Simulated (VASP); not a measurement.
# Cs2PtBr6 (P-3m1) in VASP: single point with r2SCAN+rVV10

Aim: the single point of Cs2PtBr6 with r2SCAN+rVV10.

Program: VASP 6.6.1. These are calculated values, not measurements. Logs are shortened: lines on timing, memory, paths and dates and some standing lists are left out, and cuts for length are marked.

## Step 1: The cell of the first run

It takes space group P-3m1 (No. 164, trigonal). Conventional cell: a = 7.393 Å, b = 7.393 Å, c = 6.297 Å, α = 90.00°, β = 90.00°, γ = 120.00°. Within 4.9 Å of Cs (site symmetry 3m) lie 12 Br at 3.70 to 3.96 Å and 3 Pt at 4.56 Å. Within 3.3 Å of Pt (site symmetry -3m) lie 6 Br at 2.49 Å. Within 3.3 Å of Br (site symmetry m) lie 1 Pt at 2.49 Å.

## Step 2: Single point, r2SCAN+rVV10

The input, POSCAR:

```
Cs2PtBr6
1.0
    7.3934027982      0.0000000000      0.0000000000
   -3.6967013991      6.4028746437      0.0000000000
    0.0000000000      0.0000000000      6.2967045251
Cs Pt Br
2 1 6
Direct
    0.6666666667      0.3333333333      0.2453040289
    0.3333333333      0.6666666667      0.7546959711
    0.0000000000      0.0000000000      0.5000000000
    0.8397660717      0.1602339283      0.7238317556
    0.8397660717      0.6795321434      0.7238317556
    0.3204678566      0.1602339283      0.7238317556
    0.1602339283      0.8397660717      0.2761682444
    0.1602339283      0.3204678566      0.2761682444
    0.6795321434      0.8397660717      0.2761682444
```

The input, INCAR.step1:

```
SYSTEM = Cs2PtBr6
PREC = Accurate
ENCUT = 550
ISMEAR = -1
SIGMA = 0.03
LREAL = .FALSE.
LASPH = .TRUE.
NELM = 120
NBANDS = 45
GGA = PE
ALGO = Normal
EDIFF = 1E-5
LWAVE = .TRUE.
LCHARG = .FALSE.
GGA_COMPAT = .FALSE.
```

The input, INCAR.step2:

```
SYSTEM = Cs2PtBr6
PREC = Accurate
ENCUT = 550
EDIFF = 1E-6
ISMEAR = -1
SIGMA = 0.03
LREAL = .FALSE.
LASPH = .TRUE.
NELM = 120
ALGO = Normal
ISIF = 2
LWAVE = .FALSE.
LCHARG = .FALSE.
METAGGA = R2SCAN
LMIXTAU = .TRUE.
LUSE_VDW = .TRUE.
IVDW_NL = 2
BPARAM = 11.95
CPARAM = 0.0093
NBANDS = 45
ISTART = 1
GGA_COMPAT = .FALSE.
```

The input, KPOINTS:

```
regular mesh
0
G
  6 6 6
  0 0 0
```

Potentials or basis: VASP PAW PBE potentials, release 64 (Cs_sv, Pt, Br).

On the command line:

```console
$ cat potpaw_PBE.64/Cs_sv/POTCAR potpaw_PBE.64/Pt/POTCAR potpaw_PBE.64/Br/POTCAR > POTCAR
$ cp INCAR.step1 INCAR
$ mpirun -np 1 vasp_std > vasp.out
$ cp INCAR.step2 INCAR
$ mpirun -np 1 vasp_std > vasp.out
```

OUTCAR:

```text
SYSTEM = Cs2PtBr6
   PREC = Accurate
   ENCUT = 550
   EDIFF = 1E-6
   ISMEAR = -1
   LREAL = .FALSE.
   LASPH = .TRUE.
   NELM = 120
   ISIF = 2
   METAGGA = R2SCAN
   IVDW_NL = 2
   BPARAM = 11.95
   ISTART = 1

 ion  position               nearest neighbor table
   1  0.667  0.333  0.245-
   2  0.333  0.667  0.755-
   3  0.000  0.000  0.500-   6 2.49   9 2.49   7 2.49   4 2.49   8 2.49   5 2.49
   4  0.840  0.160  0.724-   3 2.49
   5  0.840  0.680  0.724-   3 2.49
   6  0.320  0.160  0.724-   3 2.49
   7  0.160  0.840  0.276-   3 2.49
   8  0.160  0.320  0.276-   3 2.49
   9  0.680  0.840  0.276-   3 2.49

  LATTYP: Found a hexagonal cell.
 ALAT       =     7.3934027982
 C/A-ratio  =     0.8516652882

  Lattice vectors:

 A1 = (   7.3934027982,   0.0000000000,   0.0000000000)
 A2 = (  -3.6967013991,   6.4028746437,   0.0000000000)
 A3 = (   0.0000000000,   0.0000000000,   6.2967045251)

Analysis of symmetry for initial positions (statically):
=====================================================================
 Subroutine PRICEL returns:
 Original cell was already a primitive cell.

 Routine SETGRP: Setting up the symmetry group for a
 hexagonal supercell.

 Subroutine GETGRP returns: Found 12 space group operations
 (whereof 12 operations were pure point group operations)
 out of a pool of 24 trial point group operations.

The static configuration has the point symmetry D_3d.

Analysis of symmetry for dynamics (positions and initial velocities):
=====================================================================
 Subroutine PRICEL returns:
 Original cell was already a primitive cell.

 Routine SETGRP: Setting up the symmetry group for a
 hexagonal supercell.

 Subroutine GETGRP returns: Found 12 space group operations
 (whereof 12 operations were pure point group operations)
 out of a pool of 24 trial point group operations.

The dynamic configuration has the point symmetry D_3d.

 Subroutine INISYM returns: Found 12 space group operations
 (whereof 12 operations are pure point group operations),
 and found     1 'primitive' translations

----------------------------------------------------------------------------------------

                                     Primitive cell

  volume of cell :     298.0799

  direct lattice vectors                    reciprocal lattice vectors
     7.393402798  0.000000000  0.000000000     0.135255717  0.078089925  0.000000000
    -3.696701399  6.402874644  0.000000000     0.000000000  0.156179850  0.000000000
     0.000000000  0.000000000  6.296704525     0.000000000  0.000000000  0.158813233

  length of vectors
     7.393402798  7.393402798  6.296704525     0.156179850  0.156179850  0.158813233

  position of ions in fractional coordinates (direct lattice)
     0.666666667  0.333333333  0.245304029
     0.333333333  0.666666667  0.754695971
     0.000000000  0.000000000  0.500000000
     0.839766072  0.160233928  0.723831756
     0.839766072  0.679532143  0.723831756
     0.320467857  0.160233928  0.723831756
     0.160233928  0.839766072  0.276168244
     0.160233928  0.320467857  0.276168244
     0.679532143  0.839766072  0.276168244

  ion indices of the primitive-cell ions
   primitive index   ion index
                 1           1
                 2           2
                 3           3
                 4           4
                 5           5
                 6           6
                 7           7
                 8           8
                 9           9

----------------------------------------------------------------------------------------

 KPOINTS: regular mesh

Automatic generation of k-mesh.
 Grid dimensions read from file:
 generate k-points for:    6    6    6

 Generating k-lattice:

  Cartesian coordinates                     Fractional coordinates (reciprocal lattice)
     0.022542620  0.013014987  0.000000000     0.166666667  0.000000000  0.000000000
     0.000000000  0.026029975  0.000000000     0.000000000  0.166666667  0.000000000
     0.000000000  0.000000000  0.026468872     0.000000000  0.000000000  0.166666667

  Length of vectors
     0.026029975  0.026029975  0.026468872

  Shift w.r.t. Gamma in fractional coordinates (k-lattice)
     0.000000000  0.000000000  0.000000000

 Subroutine IBZKPT returns following result:
 ===========================================

 Found     34 irreducible k-points:

 Following reciprocal coordinates:
            Coordinates               Weight
  0.000000  0.000000  0.000000      1.000000
  0.166667  0.000000  0.000000      6.000000
  0.333333  0.000000  0.000000      6.000000
  0.500000  0.000000  0.000000      3.000000
  0.166667  0.166667  0.000000      6.000000
  0.333333  0.166667  0.000000     12.000000
[... 16 lines left out ...]
  0.500000  0.000000  0.333333      6.000000
  0.166667  0.166667  0.333333     12.000000
 [... further k-points ...]
   k-points           NKPTS =     34   k-points in BZ     NKDIM =     34   number of bands    NBANDS=     45
   number of dos      NEDOS =    301   number of ions     NIONS =      9
   total plane-waves  NPLWV = 172800
   dimension x,y,z NGX =    60 NGY =   60 NGZ =   48
   dimension x,y,z NGXF=   120 NGYF=  120 NGZF=   96
   ions per type =               2   1   6
   NGX,Y,Z   is equivalent  to a cutoff of  13.49, 13.49, 12.67 a.u.
   NGXF,Y,Z  is equivalent  to a cutoff of  26.98, 26.98, 25.35 a.u.
 SYSTEM =  Cs2PtBr6
   PREC   = accura    normal or accurate (medium, high low for compatibility)
   ISTART =      1    job   : 0-new  1-cont  2-samecut
   ICHARG =      0    charge: 1-file 2-atom 10-const
   ISPIN  =      1    spin polarized calculation?
   LNONCOLLINEAR =      F non collinear calculations
   LSORBIT =      F    spin-orbit coupling
   LASPH  =      T    aspherical Exc in radial PAW
   ENCUT  =  550.0 eV  40.42 Ry    6.36 a.u.  14.14 14.14 12.04*2*pi/ulx,y,z
   NELM   =    120;   NELMIN=  2; NELMDL=  0     # of ELM steps
   EDIFF  = 0.1E-05   stopping-criterion for ELM
   LREAL  =      F    real-space projection
   EDIFFG = 0.1E-04   stopping-criterion for IOM
   NSW    =      0    number of steps for IOM
   IBRION =     -1    ionic relax: 0-MD 1-quasi-New 2-CG
   NFREE  =      0    steps in history (QN), initial steepest desc. (CG)
   ISIF   =      2    stress and relaxation
   ISYM   =      2    0-nonsym 1-usesym 2-fastsym
   POTIM  = 0.5000    time-step for ionic-motion
   TEBEG  =    0.0;   TEEND  =   0.0 temperature during run
   PSTRESS=    0.0 pullay stress
   NELECT =      70.0000    total number of electrons
   NUPDOWN=      -1.0000    fix difference up-down
   EMIN   =  10.00;   EMAX   =-10.00  energy-range for DOS
   EFERMI =   0.00;   METHOD = LEGACY
   ISMEAR =    -1;   SIGMA  =   0.03  broadening in eV -4-tet -1-fermi 0-gaus
   EFERMI_NEDOS =   21; number of points for ismear=-14 and -15
   IALGO  =     38    algorithm
   IMIX   =      4    mixing-type and parameters
     AMIX     =   0.40;   BMIX     =  1.00
     AMIX_MAG =   1.60;   BMIX_MAG =  1.00
  volume/ion in A,a.u.               =      33.12       223.50
  Fermi-wavevector in a.u.,A,eV,Ry     =   1.010020  1.908661 13.879851  1.020140
  Thomas-Fermi vector in A             =   2.142984
   LORBIT       =      0    0 simple, 1 ext, 2 COOP (PROOUT), +10 PAW based schemes
   METAGGA = R2SCAN    functional components
   LHFCALC =     F    Hartree Fock is set to
   AEXX    =    0.0000 exact exchange contribution
   IVDW_NL    =     2    kernel type
   BPARAM     =11.9500
   IVDW    =     0    specifies the selected vdW correction
   LEPSILON=     F    determine dielectric tensor
   LRPA    =     F    only Hartree local field effects (RPA)
 non-spin polarized calculation
  energy-cutoff  :      550.00
  volume of cell :      298.08
 maximum number of plane-waves:      8760
 NGX is ok and might be reduce to    60
   NGX = 29   NGY = 29   NGZ = 25

 number of electron      70.0000001 magnetization

 Free energy of the ion-electron system (eV)
  ---------------------------------------------------
  ext. energy  EPLUGINS =         0.00000000
  ---------------------------------------------------
  free energy    TOTEN  =      -189.54023739 eV

  energy without entropy =     -189.54023739  energy(sigma->0) =     -189.54023739

 E-fermi :   0.7528     XC(G=0):  -8.9025

 val. band max:        0.0744020216   @ k =   0.5000   0.0000   0.0000
 cond. band min:       1.6470268209   @ k =   0.5000   0.0000   0.5000
 fundamental gap:      1.5726247994
 Fermi energy:         0.7528436215

 k-point     1 :       0.0000    0.0000    0.0000
  band No.  band energies     occupation
      1     -20.0272      2.00000
      2     -20.0082      2.00000
      3     -14.5380      2.00000
      4     -13.8075      2.00000
      5     -13.8075      2.00000
      6     -13.7935      2.00000
[... 37 lines left out ...]
     44       7.0934      0.00000
     45       7.6142      0.00000

 k-point     2 :       0.1667    0.0000    0.0000
  band No.  band energies     occupation
      1     -20.0257      2.00000
      2     -20.0090      2.00000
      3     -14.5254      2.00000
      4     -13.8375      2.00000
      5     -13.8113      2.00000
      6     -13.8036      2.00000
[... 37 lines left out ...]
     44       7.3244      0.00000
     45       7.7063      0.00000

 k-point     3 :       0.3333    0.0000    0.0000
  band No.  band energies     occupation
      1     -20.0221      2.00000
      2     -20.0113      2.00000
      3     -14.4974      2.00000
      4     -13.8959      2.00000
      5     -13.8184      2.00000
      6     -13.8159      2.00000
[... 997 lines left out ...]
     44       7.8812      0.00000
     45       8.2000      0.00000

 k-point    24 :       0.1667    0.1667    0.3333
  band No.  band energies     occupation
      1     -20.0190      2.00000
      2     -20.0126      2.00000
      3     -14.4486      2.00000
      4     -13.8848      2.00000
      5     -13.8423      2.00000
      6     -13.7840      2.00000
[... 37 lines left out ...]
     44       8.0060      0.00000
     45       8.1810      0.00000

 [... further k-points ...]
[... 5 lines left out ...]
  --------------------------------------------------------------------------------------
  -------------------------------------------------------------------------------------
  Total        0.2950707      0.2950707      0.2603867      0.0000000      0.0000000      0.0000000
  in kB        1.5860028      1.5860028      1.3995768      0.0000000      0.0000000      0.0000000
  external PRESSURE =       1.5238608 kB  Pullay stress =       0.0000000 kB

 VOLUME and BASIS-vectors are now :
 -----------------------------------------------------------------------------
  energy-cutoff  :      550.00
  volume of cell :      298.08
      direct lattice vectors                 reciprocal lattice vectors
     7.393402798  0.000000000  0.000000000     0.135255717  0.078089925  0.000000000
    -3.696701399  6.402874644  0.000000000     0.000000000  0.156179850  0.000000000
     0.000000000  0.000000000  6.296704525     0.000000000  0.000000000  0.158813233

 POSITION                                       TOTAL-FORCE (eV/Angst)
 -----------------------------------------------------------------------------------
      3.69670      2.13429      1.54461        -0.000000     -0.000000     -0.007629
     -0.00000      4.26858      4.75210        -0.000000     -0.000000      0.007629
      0.00000      0.00000      3.14835        -0.000000     -0.000000      0.000000
      5.61639      1.02596      4.55775        -0.012518      0.007227      0.017118
      3.69670      4.35096      4.55775        -0.000000     -0.014454      0.017118
      1.77701      1.02596      4.55775         0.012518      0.007227      0.017118
     -1.91969      5.37692      1.73895         0.012518     -0.007227     -0.017118
      0.00000      2.05192      1.73895        -0.000000      0.014454     -0.017118
      1.91969      5.37692      1.73895        -0.012518     -0.007227     -0.017118
 -----------------------------------------------------------------------------------
    total drift:                                0.000000     -0.000000      0.000000

  FREE ENERGIE OF THE ION-ELECTRON SYSTEM (eV)
  ---------------------------------------------------
  free  energy   TOTEN  =      -189.5402373904 eV

  energy  without entropy=     -189.5402373904  energy(sigma->0) =     -189.54023739
```

It took 56 min on 1 thread of Intel Xeon 8259CL, shared host; peak memory 1.4 GiB.

What came out:

```
Free energy            : -189.5402 eV
Pressure               : 0.2 GPa
Largest force          : 0.022 eV/Å
Band gap on the k mesh : 1.57 eV (least direct gap 1.61 eV)
```

Forces in eV/Å, atoms in the order of the input:
```
Cs   0.000  0.000 -0.008
Cs   0.000  0.000  0.008
Pt   0.000  0.000  0.000
Br  -0.013  0.007  0.017
Br   0.000 -0.014  0.017
Br   0.013  0.007  0.017
Br   0.013 -0.007 -0.017
Br   0.000  0.014 -0.017
Br  -0.013 -0.007 -0.017
```

Caveat: the PAW data sets were made with another functional, which shifts forces and pressure a little; spin-orbit coupling is left out, which moves the levels of the heavy elements.
